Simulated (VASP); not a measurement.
## A VASP study of RuPtN2 (PBE + TS): structure first, properties next

Wanted: the relaxed cell of RuPtN2 and its properties. The steps: rough relaxation of the start cell, full relaxation (PBE + TS), density, ELF and potential (PBE + TS), band structure (PBE + TS), total and projected DOS (PBE + TS), band structure (PBE + TS + SOC), core levels (PBE + TS) and electric field gradients (PBE + TS). The cell is invented: it takes the structure of a Materials Project entry for RuN (space group 216 there), with some of its atoms replaced by other elements, volume scaled by an estimate. It may not be a known or stable phase.

Method: PBE with TS, no spin polarisation; plane waves and PAW (Pt, Ru_pv, N), in the first sound run; inputs show where later runs differ, in VASP 6.6.1.

Report form: the programs' logs are mostly left out.

## 1. The starting structure

Before any relaxation, the start is as follows. It takes space group P-4m2 (No. 115, tetragonal). Conventional cell: a = 3.293 Å, b = 3.293 Å, c = 4.657 Å, α = 90.00°, β = 90.00°, γ = 90.00°. Pt has 4 N at 2.02 Å nearest. Nearest to Ru lie 4 N at 2.02 Å. N has 2 Pt at 2.02 Å and 2 Ru at 2.02 Å nearest. It derives from RuN. it takes the structure of a Materials Project entry for RuN (space group 216 there), with some of its atoms replaced by other elements, volume scaled by an estimate. Farther neighbours and most contacts between anions are not listed.

Coordinates:

```xyz
4
Lattice="3.2932 0.0000 0.0000 0.0000 3.2932 0.0000 0.0000 0.0000 4.6573" Properties=species:S:1:pos:R:3 pbc="T T T"
Pt    0.0000    0.0000    0.0000
Ru    1.6466    1.6466    2.3286
N     0.0000    1.6466    3.4930
N     1.6466    0.0000    1.1643
```

## 2. Rough relaxation of the start cell

The start is only an estimate, so a cheap relaxation brings it near a minimum before any careful run. PBE, the usual starting point, adds the gradient of the density. A dispersion term adds the long-range attraction that semilocal functionals lack. The Tkatchenko-Scheffler scheme scales free-atom polarisabilities by Hirshfeld volumes.

INCAR reads:

```
SYSTEM = RuPtN2
PREC = Normal
ENCUT = 520
EDIFF = 1E-05
NELM = 60
ISMEAR = -1
SIGMA = 0.05
LREAL = .FALSE.
ALGO = Fast
GGA = PE
IVDW = 20
NBANDS = 23
LORBIT = 11
LWAVE = .FALSE.
LCHARG = .FALSE.
KPAR = 2
IBRION = 2
NSW = 40
ISIF = 3
EDIFFG = -0.04
```

POSCAR reads:

```
RuPtN2
1.0
    3.2932010000      0.0000000000      0.0000000000
    0.0000000000      3.2932010000      0.0000000000
    0.0000000000      0.0000000000      4.6572900000
Pt Ru N
1 1 2
Direct
    0.0000000000      0.0000000000      0.0000000000
    0.5000000000      0.5000000000      0.5000000000
    0.0000000000      0.5000000000      0.7500000000
    0.5000000000      0.0000000000      0.2500000000
```

KPOINTS reads:

```
Automatic mesh
0
Gamma
5 5 4
0 0 0
```

Potentials, in the order of the species: Pt, Ru_pv and N (PBE family, release 64).

Started as:

```
$ mpirun -np 2 vasp_std
```

Wall time 33 s (2 MPI ranks of AMD EPYC 9R14 (Zen 4), shared host); peak memory 0.26 GiB.

This run has no spin polarisation, although Ru can carry a moment. The k-mesh is coarse for a metal. LASPH is off, so gradient terms of the non-spherical density inside the spheres are left out; for open d or f shells this can shift gaps and moments. This relaxation is a rough one on cheap settings, only to bring the start near its minimum. The run keeps the 8 symmetry operations of its start, so it cannot find a distortion of lower symmetry.

The steps of the relaxation:

| step | energy less that of the first step (eV) | largest force (eV/Å) | pressure (GPa) | volume (Å³) |
| --- | --- | --- | --- | --- |
| 1 | 0.0000 | 2.0060 | -4.21 | 50.51 |
| 2 | -0.1883 | 0.1194 | 7.94 | 48.12 |
| 3 | -0.1958 | 0.4367 | 5.56 | 48.49 |
| 4 | -0.2051 | 0.2442 | -4.66 | 50.80 |
| 5 | -0.2267 | 0.0423 | -0.25 | 49.72 |
| 6 | -0.2267 | 0.0362 | -0.33 | 49.74 |
| 7 | -0.2275 | 0.0264 | -0.03 | 49.68 |
| 8 | -0.2276 | 0.0801 | 0.33 | 49.62 |
| 9 | -0.2282 | 0.0736 | 0.07 | 49.68 |
| 10 | -0.2289 | 0.0559 | -0.57 | 49.83 |
| 11 | -0.2293 | 0.0318 | -0.09 | 49.71 |

| conventional cell, symmetrised | before | after | change |
| --- | --- | --- | --- |
| a (Å) | 3.293 | 3.250 | -1.3 % |
| b (Å) | 3.293 | 3.250 | -1.3 % |
| c (Å) | 4.657 | 4.705 | +1.0 % |
| volume (Å³/atom) | 12.63 | 12.43 | -1.6 % |

The atoms that moved most (Å, as changes of fractional coordinates times the final cell):

| atom | dx | dy | dz | length |
| --- | --- | --- | --- | --- |
| N3 | 0.000 | 0.000 | -0.113 | 0.113 |
| N4 | 0.000 | 0.000 | 0.113 | 0.113 |

Final coordinates:

```cif
data_structure
_symmetry_space_group_name_H-M 'P 1'
_symmetry_Int_Tables_number 1
_cell_length_a 3.2504
_cell_length_b 3.2504
_cell_length_c 4.7051
_cell_angle_alpha 90.000
_cell_angle_beta 90.000
_cell_angle_gamma 90.000
_cell_volume 49.71
loop_
_atom_site_label
_atom_site_type_symbol
_atom_site_fract_x
_atom_site_fract_y
_atom_site_fract_z
_atom_site_occupancy
Pt1 Pt 0.00000 0.00000 0.00000 1
Ru2 Ru 0.50000 0.50000 0.50000 1
N3 N 0.00000 0.50000 0.72601 1
N4 N 0.50000 0.00000 0.27399 1
```

This step gave:

```yaml
electrons: 34
bands: 23
irreducible_k_points: 18
symmetry_operations: 8
free_energy_toten: -30.80 eV
energy_at_zero_smearing: -30.79 eV
fermi_energy: 9.062 eV
pressure: -0.08621 GPa
metallic: yes
scf_cycles_over_all_ionic_steps: 85
```

It ends with a largest force of 0.032 eV/Å and a pressure of -0.09 GPa.

## 3. Full relaxation (PBE + TS)

Properties are meant for the cell that this level of theory prefers, so cell and atoms are relaxed first (ISIF = 3) until forces and stress are small; EDIFFG sets the threshold.

INCAR reads:

```
SYSTEM = RuPtN2
PREC = Accurate
ENCUT = 520
EDIFF = 1E-06
NELM = 100
ISMEAR = -1
SIGMA = 0.05
LREAL = .FALSE.
ALGO = Normal
GGA = PE
IVDW = 20
NBANDS = 23
LORBIT = 11
LWAVE = .FALSE.
LCHARG = .FALSE.
KPAR = 2
IBRION = 2
NSW = 60
ISIF = 3
EDIFFG = -0.01
```

POSCAR reads:

```
RuPtN2
1.0
    3.2503548469      0.0000000000      0.0000000000
    0.0000000000      3.2503548469      0.0000000000
    0.0000000000      0.0000000000      4.7050880246
Pt Ru N
1 1 2
Direct
    0.0000000000      0.0000000000      0.0000000000
    0.5000000000      0.5000000000      0.5000000000
    0.0000000000      0.5000000000      0.7260144936
    0.5000000000      0.0000000000      0.2739855064
```

KPOINTS reads:

```
Automatic mesh
0
Gamma
6 6 4
0 0 0
```

Started as:

```
$ mpirun -np 2 vasp_std
```

Elapsed: 59 s, on 2 MPI ranks; peak memory 0.33 GiB.

The steps of the relaxation:

| step | energy less that of the first step (eV) | largest force (eV/Å) | pressure (GPa) | volume (Å³) |
| --- | --- | --- | --- | --- |
| 1 | 0.0000 | 0.0634 | -0.58 | 49.71 |
| 2 | -0.0005 | 0.0136 | 0.94 | 49.38 |
| 3 | -0.0007 | 0.0319 | 0.38 | 49.50 |
| 4 | -0.0014 | 0.0324 | 0.03 | 49.57 |
| 5 | -0.0014 | 0.0448 | -0.08 | 49.58 |
| 6 | -0.0016 | 0.0252 | 0.05 | 49.56 |
| 7 | -0.0016 | 0.0054 | 0.18 | 49.54 |
| 8 | -0.0016 | 0.0041 | -0.27 | 49.64 |
| 9 | -0.0016 | 0.0021 | 0.02 | 49.57 |

| conventional cell, symmetrised | before | after | change |
| --- | --- | --- | --- |
| a (Å) | 3.250 | 3.233 | -0.5 % |
| b (Å) | 3.250 | 3.233 | -0.5 % |
| c (Å) | 4.705 | 4.743 | +0.8 % |
| volume (Å³/atom) | 12.43 | 12.39 | -0.3 % |

The relaxed structure:

```cif
data_structure
_symmetry_space_group_name_H-M 'P 1'
_symmetry_Int_Tables_number 1
_cell_length_a 3.2330
_cell_length_b 3.2330
_cell_length_c 4.7428
_cell_angle_alpha 90.000
_cell_angle_beta 90.000
_cell_angle_gamma 90.000
_cell_volume 49.57
loop_
_atom_site_label
_atom_site_type_symbol
_atom_site_fract_x
_atom_site_fract_y
_atom_site_fract_z
_atom_site_occupancy
Pt1 Pt 0.00000 0.00000 0.00000 1
Ru2 Ru 0.50000 0.50000 0.50000 1
N3 N 0.00000 0.50000 0.72650 1
N4 N 0.50000 0.00000 0.27350 1
```

Numbers from this step:

| Quantity | Value |
| --- | --- |
| irreducible k-points | 30 |
| Fermi energy | 9.009 eV |
| pressure | 0.01938 GPa |
| SCF cycles over all ionic steps | 67 |

It ends with a largest force of 0.002 eV/Å and a pressure of 0.02 GPa.

## 4. Density, ELF and potential (PBE + TS)

A single point on the relaxed cell gives a clean self-consistent state, with density, ELF and potential written out.

INCAR, as its differences from that of step 3:

```diff
@@ -14,7 +14,5 @@
 LWAVE = .FALSE.
-LCHARG = .FALSE.
-KPAR = 2
-IBRION = 2
-NSW = 60
-ISIF = 3
-EDIFFG = -0.01
+LCHARG = .TRUE.
+ISIF = 2
+LELF = .TRUE.
+LVHAR = .TRUE.
```

POSCAR reads:

```
RuPtN2
1.0
    3.2329769831      0.0000000000      0.0000000000
    0.0000000000      3.2329769831      0.0000000000
    0.0000000000      0.0000000000      4.7428489493
Pt Ru N
1 1 2
Direct
    0.0000000000      0.0000000000      0.0000000000
    0.5000000000      0.5000000000      0.5000000000
    0.0000000000      0.5000000000      0.7265014171
    0.5000000000      0.0000000000      0.2734985829
```

KPOINTS is that of step 3.

Started as:

```
$ mpirun -np 2 vasp_std
```

The job ended after 19 s (2 MPI ranks; peak memory 0.25 GiB; 37 s of CPU time).

Numbers from this step:

```yaml
scf_cycles: 14
bands: 24
pressure: 0.03242 GPa
```

Valence electrons inside each PAW sphere by angular momentum. Sphere charges, by row:

| atom | s (e) | p (e) | d (e) | tot (e) |
| --- | --- | --- | --- | --- |
| Pt1 | 0.612 | 0.648 | 8.089 | 9.349 |
| Ru2 | 0.379 | 6.306 | 6.073 | 12.76 |
| N3 | 1.263 | 2.379 | 0 | 3.642 |
| N4 | 1.263 | 2.379 | 0 | 3.642 |

ELF in the ac plane at fractional y = 0.000, with atoms of Pt and N within 0.2 Å of it. It is the smooth field of the valence electrons, not physical close to the nuclei.

Ten even steps from '_' (0.00) to '@' (0.82):
```
______..--==--::....::--==--..____
______..--==--::....::--==--..____
....::::------::::::::------::::..
==------------::::::::------------
======------::::::::::::------====
------::::::::::::::::::::::::----
::::..........::::::::..........::
..................................
__________................________
__________................________
__________....::::::::....________
________..::--========--::..______
______..::==++**####**++==::..____
______..==**%%@@@@@@@@%%**==..____
____..--++%%@@@@@@@@@@@@%%++--..__
......--**%%@@##****##@@%%**--....
::::::==##@@%%++::::++%%@@##==::::
------==##@@@@**::::**@@@@##==----
====----**@@@@%%****%%@@@@**----==
====--====##@@@@@@@@@@@@##====--==
....::--==++##%%@@@@%%##++==--::..
______..----==++****++==----..____
______..::----------------::..____
..______::----::::::::----::______
```
Columns run along a (3.2 Å), rows up along c (4.7 Å). Atoms in or near the plane, at fractional coordinates: Pt at (0.00, 0.00), N at (0.50, 0.27).

Valence density in the ac plane at fractional y = 0.000, with atoms of Pt and N within 0.2 Å of it. It is the smooth field of the valence electrons, not physical close to the nuclei.

Ten even steps from '_' (0.0 e/Å³) to '@' (3.8 e/Å³):
```
@@%%**++--..____________..--++**%%
##**++--::..____________..::--++**
++++--::..________________..::--++
----::....________________....::--
......________________________....
__________________________________
__________________________________
__________________________________
__________________________________
__________________________________
__________________________________
__________________________________
______________........____________
____________..::----::..__________
__________..::==++++==::..________
________..::==##%%%%##==::..______
________..::++%%@@@@%%++::..______
______....--++%%@@@@%%++--....____
..........::==##%%%%##==::........
----::::..::--==++++==--::..::::--
++++==--::..::::::::::::..::--==++
##**++==::................::==++**
@@%%**++--....________....--++**%%
@@@@##++--::..________..::--++##@@
```
Columns run along a (3.2 Å), rows up along c (4.7 Å). Atoms in or near the plane, at fractional coordinates: Pt at (0.00, 0.00), N at (0.50, 0.27).

Electrostatic potential energy in the ac plane at fractional y = 0.000, with atoms of Pt and N within 0.2 Å of it. With pseudopotentials it is smooth inside the atoms' cores, unlike the true potential.

Values in eV, 20 rows by 14 columns, each cell a mean:
```
-65 -64 -57 -40 -18  -3   0   1   0  -5 -22 -43 -59 -65
-61 -57 -47 -30 -11  -1   1   1   1  -2 -14 -33 -49 -58
-44 -40 -30 -16  -4   0   1   2   1  -1  -6 -18 -32 -41
-22 -19 -12  -5  -1   1   2   2   2   1  -1  -6 -13 -20
 -5  -4  -2   0   1   2   2   2   2   2   1  -1  -2  -4
  0   0   1   1   2   2   2   2   2   2   2   1   1   0
  2   2   2   2   2   2   2   1   2   2   2   2   2   2
  3   3   3   2   2   1   1   1   1   1   2   2   3   3
  3   3   3   2   2   1   1   1   1   1   2   2   3   3
  3   3   3   2   1   1   0   0   0   1   2   2   3   3
  3   3   3   2   1  -1  -3  -4  -3  -1   1   2   3   3
  3   3   2   1  -1  -8 -17 -21 -16  -6  -1   1   2   3
  2   2   2   0  -5 -26 -44 -48 -43 -21  -4   0   2   2
  1   1   0  -2 -11 -43 -49 -42 -51 -37  -8  -1   0   1
 -2  -2  -1  -3 -13 -46 -48 -39 -51 -40 -10  -3  -1  -2
-19 -15 -10  -6  -8 -31 -50 -52 -49 -25  -7  -6 -11 -16
-41 -37 -27 -15  -7 -11 -23 -28 -22  -9  -8 -17 -29 -38
-59 -55 -44 -28 -11  -4  -5  -5  -4  -5 -14 -31 -47 -56
-65 -64 -56 -38 -17  -3  -1  -1  -1  -5 -21 -41 -58 -64
-65 -65 -60 -43 -20  -3   0   0   0  -6 -24 -46 -62 -65
```
Columns run along a (3.2 Å; values clipped at the 3rd and 97th percentile), rows up along c (4.7 Å). Atoms in or near the plane, at fractional coordinates: Pt at (0.00, 0.00), N at (0.50, 0.27).

In this run the pressure is 0.03 GPa, small enough to go on.

## 5. Band structure (PBE + TS)

Levels along the symmetry lines show where the bands peak and cross; KPOINTS_OPT computes them in the converged potential.

INCAR reads:

```
SYSTEM = RuPtN2
PREC = Accurate
ENCUT = 520
EDIFF = 1E-06
NELM = 100
ISMEAR = -1
SIGMA = 0.05
LREAL = .FALSE.
ALGO = Normal
GGA = PE
IVDW = 20
NBANDS = 31
LORBIT = 11
LWAVE = .FALSE.
LCHARG = .FALSE.
KPAR = 2
```

POSCAR is that of step 4.

KPOINTS is that of step 4.

KPOINTS_OPT reads:

```
Line mode
16
Line-mode
Reciprocal
  0.00000000   0.00000000   0.00000000 GAMMA
  0.00000000   0.50000000   0.00000000 X

  0.00000000   0.50000000   0.00000000 X
  0.50000000   0.50000000   0.00000000 M

  0.50000000   0.50000000   0.00000000 M
  0.00000000   0.00000000   0.00000000 GAMMA

  0.00000000   0.00000000   0.00000000 GAMMA
  0.00000000   0.00000000   0.50000000 Z

  0.00000000   0.00000000   0.50000000 Z
  0.00000000   0.50000000   0.50000000 R

  0.00000000   0.50000000   0.50000000 R
  0.50000000   0.50000000   0.50000000 A

  0.50000000   0.50000000   0.50000000 A
  0.00000000   0.00000000   0.50000000 Z

  0.00000000   0.50000000   0.00000000 X
  0.00000000   0.50000000   0.50000000 R

  0.50000000   0.50000000   0.00000000 M
  0.50000000   0.50000000   0.50000000 A
```

Started as:

```
$ mpirun -np 2 vasp_std
```

The job ended after 49 s (2 MPI ranks; peak memory 0.38 GiB).

Spin-orbit coupling is off here; with elements this heavy it splits and shifts levels by tenths of an eV or more.

This step gave:

| Quantity | Value |
| --- | --- |
| SCF cycles | 15 |
| bands | 31 |
| pressure | 0.02727 GPa |

The electronic bands at the labelled points (eV, zero at the Fermi level; # counts the bands kept):

| point | #9 | #10 | #11 | #12 | #13 | #14 | #15 | #16 |
| --- | --- | --- | --- | --- | --- | --- | --- | --- |
| Γ | -2.84 | -1.62 | -0.87 | -0.63 | -0.63 | 0.33 | 3.44 | 3.68 |
| 0.47 of the way | -3.04 | -2.33 | -1.48 | 0.21 | 0.53 | 1.39 | 2.59 | 3.16 |
| X | -2.53 | -2.17 | -1.42 | -0.31 | 0.50 | 0.99 | 1.98 | 2.87 |
| 0.53 of the way | -2.45 | -1.85 | -1.13 | -1.13 | -0.12 | 0.59 | 1.17 | 1.76 |
| M | -2.25 | -1.96 | -1.23 | -1.03 | -0.47 | -0.34 | -0.34 | 0.40 |
| 0.53 of the way | -3.12 | -2.35 | -1.48 | -0.53 | 1.29 | 2.07 | 2.40 | 2.49 |
| Γ | -2.84 | -1.62 | -0.87 | -0.63 | -0.63 | 0.33 | 3.44 | 3.68 |
| 0.53 of the way | -2.78 | -1.70 | 0.16 | 0.16 | 0.28 | 1.17 | 3.15 | 3.33 |
| Z | -2.72 | -1.78 | 0.94 | 0.94 | 1.64 | 2.31 | 2.67 | 2.85 |
| 0.47 of the way | -2.77 | -1.94 | -0.78 | 0.08 | 1.08 | 2.26 | 2.62 | 2.67 |
| R | -2.21 | -2.06 | -1.74 | -1.67 | 0.95 | 1.16 | 2.36 | 2.53 |
| 0.53 of the way | -2.61 | -2.28 | -1.40 | -1.27 | 0.21 | 1.08 | 1.26 | 2.00 |
| A | -3.14 | -2.64 | -1.73 | -1.05 | -0.31 | -0.31 | 1.23 | 1.52 |
| 0.53 of the way | -2.77 | -2.16 | -0.69 | -0.63 | 0.69 | 1.05 | 2.62 | 2.63 |
| Z | -2.72 | -1.78 | 0.94 | 0.94 | 1.64 | 2.31 | 2.67 | 2.85 |
| jump to X | -2.53 | -2.17 | -1.42 | -0.31 | 0.50 | 0.99 | 1.98 | 2.87 |
| 0.47 of the way | -2.57 | -2.15 | -1.58 | -1.17 | 0.72 | 1.65 | 1.85 | 2.65 |
| R | -2.21 | -2.06 | -1.74 | -1.67 | 0.95 | 1.16 | 2.36 | 2.53 |
| jump to M | -2.25 | -1.96 | -1.23 | -1.03 | -0.47 | -0.34 | -0.34 | 0.40 |
| 0.47 of the way | -2.58 | -2.46 | -1.64 | -1.06 | -0.32 | -0.32 | 0.51 | 1.00 |
| A | -3.14 | -2.64 | -1.73 | -1.05 | -0.31 | -0.31 | 1.23 | 1.52 |

Of the projections kept (Pt, Ru, N), the largest for each band there; the rest of the weight can lie on other orbitals:

| point | #9 | #10 | #11 | #12 | #13 | #14 | #15 | #16 |
| --- | --- | --- | --- | --- | --- | --- | --- | --- |
| Γ | Pt 0.89 | Ru 0.88 | Ru 0.61 | Pt 0.53 | Pt 0.53 | N 0.53 | N 0.47 | N 0.44 |
| X | Pt 0.94 | Ru 0.73 | Pt 0.53 | Pt 0.43 | Ru 0.64 | Ru 0.57 | Pt 0.36 | Ru 0.55 |
| M | Pt 0.79 | Pt 0.63 | Pt 0.87 | Ru 0.84 | Ru 0.50 | Ru 0.46 | Ru 0.46 | Ru 0.84 |
| Γ | Pt 0.89 | Ru 0.88 | Ru 0.61 | Pt 0.53 | Pt 0.53 | N 0.53 | N 0.47 | N 0.44 |
| Z | Pt 1.00 | Ru 1.00 | Pt 0.59 | Pt 0.59 | Ru 0.38 | Ru 0.51 | N 0.75 | Ru 0.64 |
| R | Pt 0.63 | Ru 0.69 | Ru 0.96 | Pt 0.54 | Ru 0.38 | Pt 0.42 | Ru 0.63 | Ru 0.49 |

There is no gap at this level.

## 6. Total and projected DOS (PBE + TS)

Here the states are counted by energy and projected on the atoms. The mesh is finer than in the run before.

INCAR, as its differences from that of step 5:

```diff
@@ -5,3 +5,3 @@
 NELM = 100
-ISMEAR = -1
+ISMEAR = -5
 SIGMA = 0.05
@@ -16 +16,2 @@
 KPAR = 2
+NEDOS = 2001
```

POSCAR is that of step 5.

KPOINTS reads:

```
Automatic mesh
0
Gamma
9 9 6
0 0 0
```

Started as:

```
$ mpirun -np 2 vasp_std
```

The job ended after 35 s (2 MPI ranks; peak memory 0.39 GiB).

With tetrahedra the forces and stress of a metal are not exact derivatives of the energy.

This step gave:

```yaml
scf_cycles: 16
irreducible_k_points: 60
fermi_energy: 9.069 eV
pressure: 0.08277 GPa
dos_at_the_fermi_level: 1.893 states/eV/cell
```

The density of states has structure finer than the step of the table below, so its rows give means over 0.5 eV, whole bins alone (the curve runs from -12.0 to 7.97 eV). Peaks (eV: height): total -7.25: 5.84, -6.80: 7.82, -6.67: 6.18, -2.83: 6.78; Pt d -6.87: 2.00, -3.69: 2.89, -3.35: 3.02, -2.83: 4.55; Ru d -7.25: 1.34, -6.80: 1.59, -2.24: 2.89, -1.48: 2.19; N p -7.74: 1.61, -7.25: 1.80, -6.80: 2.49, -6.67: 2.01.

States under -12.0 eV and over 8.0 eV are left out. Density of states against energy, zero at the Fermi level; means over each step; values in states/eV/cell:

| energy (eV) | total | Pt d | Ru d | N p |
| --- | --- | --- | --- | --- |
| -9.0 | 0 | 0 | 0 | 0 |
| -8.5 | 0.594 | 0.0808 | 0.105 | 0.162 |
| -8.0 | 2.45 | 0.425 | 0.395 | 0.686 |
| -7.5 | 4.51 | 0.863 | 0.776 | 1.34 |
| -7.0 | 5.78 | 1.50 | 1.17 | 1.82 |
| -6.5 | 5.10 | 1.17 | 0.832 | 1.71 |
| -6.0 | 3.34 | 0.680 | 0.502 | 1.23 |
| -5.5 | 2.01 | 0.393 | 0.272 | 0.796 |
| -5.0 | 0.0212 | 0.00529 | 0.00138 | 0.00882 |
| -4.5 | 0.00346 | 0.00244 | 4.2e-4 | 5.5e-5 |
| -4.0 | 1.79 | 1.00 | 0.289 | 0.0755 |
| -3.5 | 4.37 | 2.39 | 0.888 | 0.225 |
| -3.0 | 4.53 | 2.83 | 0.993 | 0.219 |
| -2.5 | 3.09 | 1.41 | 1.20 | 0.136 |
| -2.0 | 2.48 | 0.699 | 1.43 | 0.0826 |
| -1.5 | 3.09 | 0.881 | 1.31 | 0.304 |
| -1.0 | 2.05 | 0.575 | 0.751 | 0.269 |
| -0.5 | 1.60 | 0.563 | 0.445 | 0.234 |
| 0.0 | 2.02 | 0.656 | 0.590 | 0.330 |
| 0.5 | 2.38 | 0.566 | 0.795 | 0.449 |
| 1.0 | 3.72 | 0.763 | 1.23 | 0.786 |
| 1.5 | 2.89 | 0.441 | 0.988 | 0.612 |
| 2.0 | 1.94 | 0.236 | 0.749 | 0.463 |
| 2.5 | 2.50 | 0.248 | 0.965 | 0.648 |
| 3.0 | 1.56 | 0.159 | 0.569 | 0.490 |
| 3.5 | 1.31 | 0.106 | 0.336 | 0.421 |
| 4.0 | 0.672 | 0.0253 | 0.0442 | 0.143 |
| 4.5 | 0.683 | 0.0241 | 0.0278 | 0.128 |
| 5.0 | 0.574 | 0.0249 | 0.0235 | 0.108 |
| 5.5 | 0.466 | 0.0259 | 0.0212 | 0.0822 |
| 6.0 | 0.653 | 0.0334 | 0.0260 | 0.0887 |
| 6.5 | 0.864 | 0.0471 | 0.0391 | 0.124 |
| 7.0 | 0.926 | 0.0626 | 0.0523 | 0.137 |
| 7.5 | 1.00 | 0.0910 | 0.0768 | 0.145 |

The finer mesh and the other smearing move the Fermi level by +0.06 eV from the 6×6×4 run, one measure of the sampling error in the zero of the bands above. Of the states within 0.3 eV of the Fermi level, the largest shares in the PAW spheres are Pt d 32 %, Ru d 29 % and N p 16 %. The rest lies in smaller channels or between the spheres.

(Continued in part 2 of 2.)

[Lines on the potential files, build, host, timing and source positions are cut from VASP's logs without a mark.]

[Logs are printed without paths, hosts, clocks, repeated set-up lines and the standing remarks that a program may print on its own settings, such as how far it seeks lower states.]

[Hosts, paths, dates, database ids (printed as entryN), source tags and the programs' standing remarks are cut or masked in the printed files.]

[A measured line is paired with the nearest computed mode of its activity, which favours agreement.]

[In band tables of VASP the shares of atoms and orbitals are scaled to a sum of 1 inside the atoms' spheres.]
